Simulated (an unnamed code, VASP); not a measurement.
**Cross-check of Rb3SBr (antiperovskite type (invented)) between VASP and the unnamed code**

Wanted: the spread between two codes on one cell, functional and k mesh. The cell is generated by rule, not measured, and may not be a known phase. The cell is taken from a series of runs on this material, whose earlier steps may have relaxed, scaled, displaced or heated it; both programs get it as it stands.

Program: the unnamed code. Level of theory: plane waves, with VASP 6.6.1 beside it; LDA. Results are calculated unless marked as measured.

**1. Starting point**

It takes space group Pm-3m (No. 221, cubic). The conventional cell has a = 6.720 Å, b = 6.720 Å, c = 6.720 Å, α = 90.00°, β = 90.00°, γ = 90.00°. Br has 12 Rb at 4.75 Å nearest. S has 6 Rb at 3.36 Å nearest. Nearest to Rb lie 2 S at 3.36 Å. Farther neighbours and most contacts between anions are not listed.

**2. VASP: relaxation of cell and atoms, LDA**

The relaxed volume is the usual yardstick between codes: in a stiff, nearly cubic crystal its relative difference is about their pressure difference at one cell divided by the bulk modulus.

Lines of VASP's logs that name or quote its potential files are left out.

File INCAR:

```
  PREC = Accurate
  ENCUT = 600
  EDIFF = 1E-6
  ISMEAR = 0
  SIGMA = 0.02
  LREAL = F
  LASPH = T
  NELM = 60
  ALGO = Normal
  ISIF = 3
  LWAVE = F
  LCHARG = F
  GGA = CA
  IBRION = 2
  NSW = 100
  EDIFFG = -0.005
```

File POSCAR:

```
Rb3SBr
1.0
    6.7200000000      0.0000000000      0.0000000000
    0.0000000000      6.7200000000      0.0000000000
    0.0000000000      0.0000000000      6.7200000000
Br S Rb
1 1 3
Direct
    0.0000000000      0.0000000000      0.0000000000
    0.5000000000      0.5000000000      0.5000000000
    0.5000000000      0.5000000000      0.0000000000
    0.5000000000      0.0000000000      0.5000000000
    0.0000000000      0.5000000000      0.5000000000
```

File KPOINTS:

```
regular mesh
0
Gamma
  4 4 4
```

The projector-augmented-wave data sets are Br, S and Rb_sv (LDA family, release 64).

The run is started by

```sh
$ mpirun -np 1 vasp_std > vasp.out
```

Numbers of over 12 decimals in the logs are rounded to 6 here.

What it wrote:

```text
[banner, memory and clock lines left out]
POSCAR found type information on POSCAR BrS Rb
 POSCAR found :  3 types and       5 ions
 LDA part: xc-table for (Slater(with rela. corr.)+CA(PZ))
 , standard interpolation
 POSCAR, INCAR and KPOINTS ok, starting setup
 FFT: planning ... GRIDC
 FFT: planning ... GRID_SOFT
 FFT: planning ... GRID
 WAVECAR not read
 entering main loop
N       E                     dE             d eps       ncg     rms          rms(c)
DAV:   1     0.298571457504E+03    0.29857E+03   -0.17275E+04   480   0.149E+03
DAV:   2     0.158278630126E+02   -0.28274E+03   -0.27751E+03   728   0.270E+02
DAV:   3    -0.171635534322E+02   -0.32991E+02   -0.32963E+02   672   0.900E+01
DAV:   4    -0.178706275882E+02   -0.70707E+00   -0.70641E+00   728   0.163E+01
DAV:   5    -0.179082048774E+02   -0.37577E-01   -0.37576E-01   720   0.222E+00    0.545E+00
DAV:   6    -0.154052820868E+02    0.25029E+01   -0.58465E+00   504   0.679E+00    0.431E+00
DAV:   7    -0.150729211950E+02    0.33236E+00   -0.16818E+00   584   0.382E+00    0.258E+00
DAV:   8    -0.150354854689E+02    0.37436E-01   -0.31729E-01   512   0.207E+00    0.633E-01
DAV:   9    -0.150208080068E+02    0.14677E-01   -0.26162E-01   560   0.135E+00    0.559E-01
DAV:  10    -0.150236758864E+02   -0.28679E-02   -0.16452E-02   608   0.442E-01    0.253E-01
DAV:  11    -0.150214530854E+02    0.22228E-02   -0.18715E-02   600   0.315E-01    0.962E-02
DAV:  12    -0.150217526886E+02   -0.29960E-03   -0.16454E-03   632   0.112E-01    0.711E-02
DAV:  13    -0.150216752603E+02    0.77428E-04   -0.11068E-03   560   0.792E-02    0.192E-02
DAV:  14    -0.150216846197E+02   -0.93593E-05   -0.54044E-05   648   0.287E-02    0.132E-02
DAV:  15    -0.150216843575E+02    0.26220E-06   -0.20460E-05   528   0.128E-02    0.677E-03
DAV:  16    -0.150216840730E+02    0.28444E-06   -0.28780E-06   536   0.644E-03
   1 F= -.15021684E+02 E0= -.15021684E+02  d E =-.150217E+02
[...]
2 F= -.15410598E+02 E0= -.15410598E+02  d E =-.388914E+00
[...]
3 F= -.15668943E+02 E0= -.15668943E+02  d E =-.647259E+00
[...]
4 F= -.15681760E+02 E0= -.15681760E+02  d E =-.660076E+00
       N       E                     dE             d eps       ncg     rms          rms(c)
DAV:   1    -0.157197496376E+02   -0.37990E-01   -0.77611E-01   480   0.475E+00    0.103E+00
DAV:   2    -0.156901860837E+02    0.29564E-01   -0.77041E-02   608   0.143E+00    0.412E-01
DAV:   3    -0.156831023271E+02    0.70838E-02   -0.20587E-02   568   0.708E-01    0.191E-01
DAV:   4    -0.156830795677E+02    0.22759E-04   -0.19159E-03   656   0.182E-01    0.677E-02
DAV:   5    -0.156831176853E+02   -0.38118E-04   -0.22557E-04   752   0.659E-02    0.316E-02
DAV:   6    -0.156831287491E+02   -0.11064E-04   -0.20203E-05   632   0.287E-02    0.164E-02
DAV:   7    -0.156831302370E+02   -0.14880E-05   -0.74685E-06   688   0.164E-02    0.600E-03
DAV:   8    -0.156831303678E+02   -0.13078E-06   -0.50264E-07   288   0.537E-03
   5 F= -.15683130E+02 E0= -.15683130E+02  d E =-.661446E+00
[... lines that VASP prints between these steps are left out, but for these:]
 ZBRENT: extrapolating
 ZBRENT: bracketing found
 ZBRENT: interpolating
 reached required accuracy - stopping structural energy minimisation
```

Hardware: 1 MPI rank of an x86-64 processor (model not recorded), shared host.

OUTCAR, selected parts (step 2):

```text
 ion  position               nearest neighbor table
   1  0.000  0.000  0.000-
   2  0.500  0.500  0.500-   3 3.36   4 3.36   5 3.36   3 3.36   4 3.36   5 3.36
   3  0.500  0.500  0.000-   2 3.36   2 3.36   5 4.75   4 4.75   4 4.75   5 4.75   4 4.75   4 4.75
                             5 4.75   5 4.75
   4  0.500  0.000  0.500-   2 3.36   2 3.36   5 4.75   3 4.75   3 4.75   3 4.75   5 4.75   3 4.75
                             5 4.75   5 4.75
   5  0.000  0.500  0.500-   2 3.36   2 3.36   4 4.75   3 4.75   4 4.75   3 4.75   3 4.75   4 4.75
                             3 4.75   4 4.75

----------------------------------------------------------------------------------------

  volume of cell :     303.4644

  direct lattice vectors                    reciprocal lattice vectors
     6.720000000  0.000000000  0.000000000     0.148809524  0.000000000  0.000000000
     0.000000000  6.720000000  0.000000000     0.000000000  0.148809524  0.000000000
     0.000000000  0.000000000  6.720000000     0.000000000  0.000000000  0.148809524

 Following reciprocal coordinates:
            Coordinates               Weight
  0.000000  0.000000  0.000000      1.000000
  0.250000  0.000000  0.000000      6.000000
  0.500000  0.000000  0.000000      3.000000
  0.250000  0.250000  0.000000     12.000000
  0.500000  0.250000  0.000000     12.000000
  0.500000  0.500000  0.000000      3.000000
  0.250000  0.250000  0.250000      8.000000
  0.500000  0.250000  0.250000     12.000000
  0.500000  0.500000  0.250000      6.000000
  0.500000  0.500000  0.500000      1.000000
   k-points           NKPTS =     10   k-points in BZ     NKDIM =     10   number of bands    NBANDS=     24
   number of dos      NEDOS =    301   number of ions     NIONS =      5
   total plane-waves  NPLWV = 157464
[...]
14      -9.8458      2.00000
     15      -2.5931      2.00000
     16      -2.4880      2.00000
     17      -2.4880      2.00000
     18      -0.8037      2.00000
     19      -0.2884      2.00000
     20      -0.2884      2.00000
     21       1.3092      0.00000
     22       2.9235      0.00000
     23       3.0899      0.00000
     24       3.6986      0.00000

 k-point     3 :       0.5000    0.0000    0.0000
  band No.  band energies     occupation
      1     -26.7593      2.00000
      2     -26.7458      2.00000
      3     -26.7331      2.00000
      4     -14.2827      2.00000
      5     -11.4361      2.00000
      6     -11.0974      2.00000
      7     -11.0974      2.00000
      8     -11.0580      2.00000
      9     -11.0264      2.00000
     10     -11.0264      2.00000
     11     -11.0029      2.00000
     12     -10.8260      2.00000
     13     -10.8260      2.00000
     14      -9.5320      2.00000
     15      -2.6987      2.00000
     16      -2.5011      2.00000
     17      -2.5011      2.00000
     18      -1.2701      2.00000
     19      -0.3454      2.00000
     20      -0.3454      2.00000
     21       2.1711      0.00000
     22       2.6255      0.00000
     23       3.6443      0.00000
     24       3.9441      0.00000

 k-point     4 :       0.2500    0.2500    0.0000
  band No.  band energies     occupation
      1     -26.7628      2.00000
      2     -26.7394      2.00000
      3     -26.7359      2.00000
      4     -14.2820      2.00000
      5     -11.5048      2.00000
      6     -11.1090      2.00000
      7     -11.0892      2.00000
      8     -11.0753      2.00000
      9     -11.0183      2.00000
     10     -11.0105      2.00000
     11     -10.9605      2.00000
     12     -10.8303      2.00000
     13     -10.7564      2.00000
     14      -9.5812      2.00000
     15      -2.6065      2.00000
     16      -2.5611      2.00000
     17      -2.5001      2.00000
     18      -0.8514      2.00000
     19      -0.8030      2.00000
     20      -0.3444      2.00000
     21       1.7335      0.00000
     22       3.2437      0.00000
     23       3.2817      0.00000
     24       3.8921      0.00000

 k-point     5 :       0.5000    0.2500    0.0000
  band No.  band energies     occupation
      1     -26.7553      2.00000
      2     -26.7457      2.00000
      3     -26.7368      2.00000
      4     -14.2821      2.00000
      5     -11.6536      2.00000
      6     -11.1191      2.00000
      7     -11.0679      2.00000
      8     -11.0460      2.00000
      9     -11.0340      2.00000
     10     -11.0257      2.00000
     11     -10.9343      2.00000
     12     -10.8571      2.00000
     13     -10.7463      2.00000
     14      -9.3340      2.00000
     15      -2.6710      2.00000
     16      -2.5781      2.00000
     17      -2.5120      2.00000
     18      -1.2823      2.00000
     19      -0.8576      2.00000
     20      -0.3968      2.00000
     21       2.5074      0.00000
     22       2.8978      0.00000
     23       3.8414      0.00000
     24       4.1411      0.00000

------------------------ aborting loop because EDIFF is reached ----------------------------------------

  FORCE on cell =-STRESS in cart. coord.  units (eV):
  Direction    XX          YY          ZZ          XY          YZ          ZX
  --------------------------------------------------------------------------------------
  augment   -28.89303   -28.89303   -28.89303     0.00000     0.00000    -0.00000
  -------------------------------------------------------------------------------------
  Total       -0.0098533     -0.0098533     -0.0098533     -0.0000000      0.0000000     -0.0000000
  in kB       -0.0699741     -0.0699741     -0.0699741     -0.0000000      0.0000000     -0.0000000
  external PRESSURE =      -0.0699741 kB  Pullay stress =       0.0000000 kB

 VOLUME and BASIS-vectors are now :
 -----------------------------------------------------------------------------
  energy-cutoff  :      600.00
  volume of cell :      225.61
      direct lattice vectors                 reciprocal lattice vectors
     6.087677097 -0.000000000  0.000000000     0.164266268  0.000000000  0.000000000
    -0.000000000  6.087677097  0.000000000     0.000000000  0.164266268  0.000000000
    -0.000000000 -0.000000000  6.087677097    -0.000000000 -0.000000000  0.164266268

 POSITION                                       TOTAL-FORCE (eV/Angst)
 -----------------------------------------------------------------------------------
      0.00000      0.00000      0.00000         0.000000      0.000000      0.000000
      3.04384      3.04384      3.04384        -0.000000      0.000000      0.000000
      3.04384      3.04384      0.00000         0.000000      0.000000      0.000000
      3.04384     -0.00000      3.04384         0.000000     -0.000000      0.000000
     -0.00000      3.04384      3.04384        -0.000000     -0.000000      0.000000
 -----------------------------------------------------------------------------------
    total drift:                                0.000000      0.000000      0.000000

  FREE ENERGIE OF THE ION-ELECTRON SYSTEM (eV)
  ---------------------------------------------------
  free  energy   TOTEN  =       -15.6831303678 eV

  energy  without entropy=      -15.6831303678  energy(sigma->0) =      -15.68313037

 reached required accuracy - stopping structural energy minimisation

[... 5 further parts left out ...]
```

[end of part 1 of 2]

[Lines on the potential files, build, host, timing and source positions are cut from VASP's logs without a mark.]

[Logs are printed without paths, hosts, clocks, repeated set-up lines and the standing remarks that a program may print on its own settings, such as how far it seeks lower states.]

[Hosts, paths, dates, database ids (printed as entryN), source tags and the programs' standing remarks are cut or masked in the printed files.]

[VASP runs that did not converge can be left out without a line of their own.]
